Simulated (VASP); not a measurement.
# A slab model of F-SiC-F chair under F-SiC-H chair, AB, part 4 of 4

How does F-SiC-F chair under F-SiC-H chair, AB behave as a surface?

VASP 6.6.1; PBEsol with D3(BJ); plane waves and PAW (F, C, Si, H).

So far. Step 4 (Potential and states of the slab): The vacuum level lies 8.77 eV above the Fermi level at the upper face; the two faces differ by 3.09 eV, the step that the slab's dipole of 0.143 e·Å makes. Step 5 (The slab in a field, field -0.1): Energy at zero smearing: -50.14940 eV.

**6. The slab in a field, field 0.1**

The input, INCAR:

```
SYSTEM = Si2HC2F3
PREC = Normal
ENCUT = 520
EDIFF = 1E-06
NELM = 120
ISMEAR = -1
SIGMA = 0.05
LREAL = .FALSE.
ALGO = Fast
GGA = PS
IVDW = 12
NBANDS = 27
LORBIT = 11
LWAVE = .FALSE.
LCHARG = .FALSE.
KPAR = 4
LASPH = .TRUE.
IDIPOL = 3
LDIPOL = .TRUE.
DIPOL = 0.5 0.5 0.498
EFIELD = 0.1
LVHAR = .TRUE.
```

The input, POSCAR:

```
Si2HC2F3
1.0
    3.1126089772      0.0000000000      0.0000000000
   -1.5563044886      2.6955984464      0.0000000000
    0.0000000000      0.0000000000     27.5066666667
F C Si H
3 2 2 1
Direct
    0.6666666667      0.3333333333      0.3393498329
    0.3333333333      0.6666666667      0.4705449714
    0.6666666667      0.3333333333      0.6564647362
    0.6666666667      0.3333333333      0.3915208090
    0.0000000000      0.0000000000      0.5780156046
    0.3333333333      0.6666666667      0.4120104238
    0.6666666667      0.3333333333      0.5983960371
    0.0000000000      0.0000000000      0.5377014628
```

The input, KPOINTS:

```
Automatic mesh
0
Gamma
12 12 1
0 0 0
```

The projector-augmented-wave data sets are F, C, Si and H (PBE family, release 64).

Command:

```console
$ mpirun -np 4 vasp_std
```

What it wrote:

```text
[... set-up lines as in an earlier step ...]
 entering main loop
       N       E                     dE             d eps       ncg     rms          rms(c)
DAV:   1     0.323053646288E+03    0.32305E+03   -0.16636E+04  1042   0.114E+03
DAV:   2    -0.130282179037E+02   -0.33608E+03   -0.32340E+03  1338   0.282E+02
DAV:   3    -0.532250359375E+02   -0.40197E+02   -0.39979E+02  1203   0.105E+02
DAV:   4    -0.540658356843E+02   -0.84080E+00   -0.83848E+00  1348   0.174E+01
DAV:   5    -0.540819438118E+02   -0.16108E-01   -0.16083E-01  1369   0.230E+00    0.148E+01
RMM:   6    -0.499245303049E+02    0.41574E+01   -0.88201E+00  1106   0.143E+01    0.707E+00
RMM:   7    -0.496820681383E+02    0.24246E+00   -0.28273E+00  1237   0.734E+00    0.303E+00
RMM:   8    -0.495818805430E+02    0.10019E+00   -0.19339E-01  1255   0.260E+00    0.887E-01
RMM:   9    -0.495812867281E+02    0.59381E-03   -0.63677E-02  1295   0.140E+00    0.298E-01
RMM:  10    -0.495779914844E+02    0.32952E-02   -0.10410E-02  1343   0.550E-01    0.204E-01
RMM:  11    -0.495774960320E+02    0.49545E-03   -0.45062E-03  1307   0.346E-01    0.106E-01
RMM:  12    -0.495775863471E+02   -0.90315E-04   -0.12424E-03  1334   0.189E-01    0.477E-02
RMM:  13    -0.495776223898E+02   -0.36043E-04   -0.26294E-04  1338   0.925E-02    0.210E-02
RMM:  14    -0.495777742453E+02   -0.15186E-03   -0.10153E-04  1295   0.542E-02    0.789E-03
RMM:  15    -0.495778079625E+02   -0.33717E-04   -0.33199E-05  1340   0.270E-02    0.411E-03
RMM:  16    -0.495778692455E+02   -0.61283E-04   -0.77574E-06  1191   0.142E-02    0.319E-03
RMM:  17    -0.495779035619E+02   -0.34316E-04   -0.34165E-06  1051   0.793E-03    0.282E-03
RMM:  18    -0.495779342433E+02   -0.30681E-04   -0.30161E-06  1030   0.688E-03    0.132E-03
RMM:  19    -0.495779388472E+02   -0.46038E-05   -0.45449E-07   884   0.297E-03    0.695E-04
RMM:  20    -0.495779458798E+02   -0.70327E-05   -0.49958E-07   931   0.289E-03    0.605E-04
RMM:  21    -0.495779470235E+02   -0.11437E-05   -0.69420E-08   704   0.152E-03    0.413E-04
RMM:  22    -0.495779487516E+02   -0.17281E-05   -0.60629E-08   735   0.161E-03    0.446E-04
RMM:  23    -0.495779489211E+02   -0.16946E-06   -0.48943E-09   499   0.103E-03
   1 F= -.50180890E+02 E0= -.50178409E+02  d E =-.496249E-02
```

The job ended after 25 s (4 MPI ranks of Intel Xeon 6975P-C (Granite Rapids), shared host; peak memory 1.2 GiB; 96 s of CPU time).

From OUTCAR (step 6):

```text
   NELECT =      38.0000    total number of electrons

 dipolmoment           0.000000      0.000000      0.182462 electrons x Angstroem

 E-fermi :  -3.1098

 k-point     1 :       0.0000    0.0000    0.0000
  band No.  band energies     occupation
    ...
     16      -5.0358      2.00000
     17      -5.0358      2.00000
     18      -3.3077      1.96256
     19      -3.0693      0.61560
     20      -3.0693      0.61557
     21       0.7731      0.00000
     22       2.2320      0.00000
     23       2.4348      0.00000
     24       2.9938      0.00000
     25       5.0028      0.00000
    ...

 Edisp (eV)   -0.60294

  Total       0.01985     0.01985    -0.06756     0.00000    -0.00000     0.00000
  in kB       0.13782     0.13782    -0.46902     0.00000    -0.00000     0.00000
  external pressure =       -0.06 kB  Pullay stress =        0.00 kB

 POSITION                                       TOTAL-FORCE (eV/Angst)
 -----------------------------------------------------------------------------------
      1.55630      0.89853      9.33438         0.000000     -0.000000      0.033626
     -0.00000      1.79707     12.94312        -0.000000     -0.000000      0.003261
      1.55630      0.89853     18.05716         0.000000      0.000000      0.045881
      1.55630      0.89853     10.76943         0.000000     -0.000000     -0.034661
      0.00000      0.00000     15.89928         0.000000      0.000000      0.041902
     -0.00000      1.79707     11.33303         0.000000      0.000000     -0.028274
      1.55630      0.89853     16.45988        -0.000000      0.000000     -0.071727
      0.00000      0.00000     14.79037         0.000000      0.000000      0.009991
 -----------------------------------------------------------------------------------
    total drift:                               -0.000017     -0.000029     -0.000727

  FREE ENERGIE OF THE ION-ELECTRON SYSTEM (eV)
  ---------------------------------------------------
  free  energy   TOTEN  =       -50.1808897722 eV

  energy  without entropy=      -50.1759272846  energy(sigma->0) =      -50.17840853

 vacuum level on the upper side and lower side of the slab         4.722         3.469

[... 8 parts as in an earlier step ...]

[... 9 further parts left out ...]
```

Numbers from this step:

* free energy (TOTEN): -50.1809 eV
* energy at zero smearing: -50.1784 eV
* Fermi energy: -3.110 eV
* dipole moment: 0, 0, 0.1825 e·Å

The planar average of the electrostatic potential oscillates, so the rows of the table below give means over windows of 1 Å about each position, cut where the curve ends. Its maxima inside the range that stand out by 2 % of the span (Å: eV): 10.0: -0.526, 12.4: -1.15, 13.9: 4.40, 17.4: 1.93, 19.7: 8.55. Its minima: 9.5: -3.34, 11.2: -20.7, 12.9: -3.91, 16.3: -17.9, 18.0: -0.682.

Zero at the Fermi level. The planar average of the electrostatic potential by height; means over each step:

height (Å), planar average of the electrostatic potential (eV) and a bar from the least value:
```
        0        6.6 ############################
        1        6.5 ############################
        2        6.4 ###########################
        3        6.3 ###########################
        4        6.2 ###########################
        5        6.1 ###########################
        6        6.0 ###########################
        7        5.9 ###########################
        8        5.7 ###########################
        9        0.6 #####################
       10       -3.0 ################
       11      -16.7 
       12       -6.9 ############
       13       -2.0 #################
       14        4.0 #########################
       15        1.4 ######################
       16      -12.5 #####
       17       -6.0 #############
       18        0.9 #####################
       19        7.8 #############################
       20        8.5 ##############################
       21        8.4 ##############################
       22        8.3 ##############################
       23        8.2 ##############################
       24        8.1 ##############################
       25        8.0 #############################
       26        7.9 #############################
       27        7.8 #############################
```

Force by atom:

| atom | x (eV/Å) | y (eV/Å) | z (eV/Å) | size |
| --- | --- | --- | --- | --- |
| F1 | 0.0000 | 0.0000 | 0.0336 | 0.0336 |
| F2 | 0.0000 | 0.0000 | 0.0033 | 0.0033 |
| F3 | 0.0000 | 0.0000 | 0.0459 | 0.0459 |
| C4 | 0.0000 | 0.0000 | -0.0347 | 0.0347 |
| C5 | 0.0000 | 0.0000 | 0.0419 | 0.0419 |
| Si6 | 0.0000 | 0.0000 | -0.0283 | 0.0283 |
| Si7 | 0.0000 | 0.0000 | -0.0717 | 0.0717 |
| H8 | 0.0000 | 0.0000 | 0.0100 | 0.0100 |

Energy at zero smearing: -50.17841 eV.

**7. Putting the energies together**

This step: slab, PBEsol + D3(BJ); plane waves and PAW (VASP 6.6.1).

No new run; the numbers come from the runs before.

This step gave:

- polarisability per area of the slab or monolayer: 0.6746 Å

VASP counts both for electrons: a positive EFIELD is a field along -c, and a positive dipole, in electrons times A, points along -c. Field, by row:

| EFIELD (eV/Å) | dipole along z (e Å) | energy change (eV) |
| --- | --- | --- |
| -0.1 | 0.1038 | 0.01252 |
| 0 | 0.1432 | 0 |
| 0.1 | 0.1825 | -0.01649 |

The polarisability is the slope of the dipole against the field, as a volume for each unit of area.

**8. Results**

| Quantity | Value |
| --- | --- |
| work function of the clean slab | 8.77 eV |
| polarisability per area of the slab or monolayer | 0.675 Å |

In words: The work function is 8.77 eV at the upper face and 5.68 eV at the lower. The atom that ends on top (F) moved inwards by 0.45 Å, counted from the mean of all atoms.

[Lines on the potential files, build, host, timing and source positions are cut from VASP's logs without a mark.]

[Logs are printed without paths, hosts, clocks, repeated set-up lines and the standing remarks that a program may print on its own settings, such as how far it seeks lower states.]

[Hosts, paths, dates, database ids (printed as entryN), source tags and the programs' standing remarks are cut or masked in the printed files.]

[Runs that stopped without an error message from VASP are left out.]

[In band tables of VASP the shares of atoms and orbitals are scaled to a sum of 1 inside the atoms' spheres.]
